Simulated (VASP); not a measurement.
These are TPSS meta-GGA, VASP's PBE PAW potentials (set 64) (plane waves; VASP) values and carry that method's errors.

The input files of a VASP run:

**KPOINTS_OPT**
```
k-points along high-symmetry lines
6
Line-mode
Reciprocal
  0.000000   0.000000   0.000000 ! GAMMA
  0.000000   0.500000   0.000000 ! M

  0.000000   0.500000   0.000000 ! M
 -0.333333   0.666667   0.000000 ! K

 -0.333333   0.666667   0.000000 ! K
  0.000000   0.000000   0.000000 ! GAMMA

  0.000000   0.000000   0.000000 ! GAMMA
  0.000000   0.000000   0.500000 ! A

  0.000000   0.000000   0.500000 ! A
  0.000000   0.500000   0.500000 ! L

  0.000000   0.500000   0.500000 ! L
 -0.333333   0.666667   0.500000 ! H

 -0.333333   0.666667   0.500000 ! H
  0.000000   0.000000   0.500000 ! A

  0.000000   0.500000   0.500000 ! L
  0.000000   0.500000   0.000000 ! M

 -0.333333   0.666667   0.500000 ! H
 -0.333333   0.666667   0.000000 ! K
```

**KPOINTS**
```
K-points
0
Gamma
 13 13 10
0 0 0
```

**INCAR**
```
ALGO  =  Normal
EDIFF  =  1E-7
ENCUT  =  520
ISIF  =  2
ISMEAR  =  -5
LASPH  =  .TRUE.
LCHARG  =  .FALSE.
LEFG  =  .TRUE.
LMIXTAU  =  .TRUE.
LORBIT  =  11
LREAL  =  .FALSE.
LWAVE  =  .FALSE.
METAGGA  =  TPSS
NEDOS  =  601
NELM  =  100
PREC  =  Accurate
SYSTEM  =  AlB2
```

**POSCAR**
```
AlB2
1
    1.4998995035    -2.5979016857    -0.0000000000
    1.4998995035     2.5979016857    -0.0000000000
   -0.0000000000     0.0000000000     3.2769518764
Al B
1 2
Direct
  0.0000000000   0.0000000000   1.0000000000
  0.3333330000   0.6666670000   0.5000000000
  0.6666670000   0.3333330000   0.5000000000
```

POTCAR, in this order: Al B (PBE.64 set). Program: vasp_std.

Question: Predict the energy per atom (σ→0), band gap (over mesh and band path).

Answer: 
The energy per atom (σ→0) is -7.947 eV/atom and the band gap (over mesh and band path) comes out as none (metal, semimetal or under 0.01 eV).

OSZICAR:
```
...
DAV:  28    -0.238411792959E+02   -0.12427E-05   -0.48370E-06  2544   0.159E-02    0.784E-03
DAV:  29    -0.238411835769E+02   -0.42810E-05   -0.21744E-06  2480   0.108E-02    0.570E-03
DAV:  30    -0.238411843722E+02   -0.79532E-06   -0.53417E-07  2528   0.626E-03    0.320E-03
DAV:  31    -0.238411860179E+02   -0.16457E-05   -0.26918E-07  2008   0.381E-03    0.689E-04
DAV:  32    -0.238411863360E+02   -0.31811E-06   -0.24194E-08  1120   0.142E-03    0.177E-04
DAV:  33    -0.238411863493E+02   -0.13310E-07   -0.21664E-09  1136   0.536E-04
   1 F= -.23841186E+02 E0= -.23841186E+02  d E =0.000000E+00
       N       E                     dE             ncg
```

The compound is AlB2 in the AlB2 type structure. It was relaxed first. The electron count is odd and the run is not spin-polarised, which forces a metal.
